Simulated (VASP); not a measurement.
OSZICAR of a VASP run on C36HSi36:

OSZICAR:
```
       N       E                     dE             d eps       ncg     rms          rms(c)
DAV:   1    -0.514925847282E+03   -0.51493E+03   -0.85608E-07   536   0.189E-03    0.717E-04
RMM:   2    -0.514925847270E+03    0.12551E-07   -0.17578E-07   417   0.952E-04    0.378E-04
RMM:   3    -0.514925847261E+03    0.81709E-08   -0.37900E-09   157   0.389E-04    0.165E-04
RMM:   4    -0.514925847262E+03   -0.41109E-09   -0.29201E-08   177   0.474E-04
   1 F= -.51492585E+03 E0= -.51492584E+03  d E =-.161323E-04  mag=     1.0000
```

Which electronic solver shows in the log?

It is blocked Davidson (ALGO = Normal, or the opening steps of other solvers) and then RMM-DIIS (ALGO = Fast or VeryFast). The INCAR had ALGO = Fast.

How was spin treated?

Collinear spin (ISPIN = 2): the summary line carries one mag value, 1.00 μB in the cell.

Can the final energy be trusted as converged?

The calculation finished and met its thresholds. It stopped with EDIFF = 1E-6, NELM = 100 (PBE GGA, plane waves, VASP's PBE PAW potentials (set 64)).  The cell is charged, with a uniform compensating background.  The supercell is sampled at Γ alone, which is coarse: total energies, pressure and levels can be off, energies of defects by several tenths of an eV.

The cell is a supercell with a defect, built from SiC (4h): H_i, charge -2. The total moment is imposed (NUPDOWN = 1), at the smallest value that an odd number of electrons allows. The unpaired electron is spread over the host's atoms in a conduction-band-like state, not held at the hydrogen, so the energy shouldn't be read as that of a bound -2 state of the defect.
